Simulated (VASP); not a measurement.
A convergence study with VASP on BN (hex): one setting is varied, all else stays as given below, so the limit is that of these other settings. ε∞ is the independent-particle value.

```xyz
4
Lattice="1.2520 -2.1685 0.0000 1.2520 2.1685 0.0000 0.0000 0.0000 6.6600" Properties=species:S:1:pos:R:3 pbc="T T T"
B      1.2520     0.7228     1.6650
B      1.2520    -0.7228     4.9950
N      1.2520    -0.7228     1.6650
N      1.2520     0.7228     4.9950
```

These are PBEsol GGA, VASP's PBE PAW potentials (set 64) (plane waves; VASP) values and carry that method's errors. The tightest run used: 700 eV cut-off, 8×8×3 Γ-centred mesh, Gaussian smearing of 0.050 eV, potentials B N.

```json
[
 {"setting": "NBANDS = 9", "mean ε∞": "2.22", "bands": "9"},
 {"setting": "NBANDS = 10", "mean ε∞": "3.01", "bands": "10"},
 {"setting": "NBANDS = 12", "mean ε∞": "3.64", "bands": "12"},
 {"setting": "NBANDS = 16", "mean ε∞": "4.08", "bands": "16"}
]
```

Q: These are the cheaper rows. Estimate the results at NBANDS = 136, and how far the last row shown lies from them.

A: 
```json
[
 {"quantity": "mean ε∞", "tightest run": "4.31", "last row shown is off by": "-0.23"}
]
```

The compound is BN in the hex structure. The cell was not relaxed at this level.
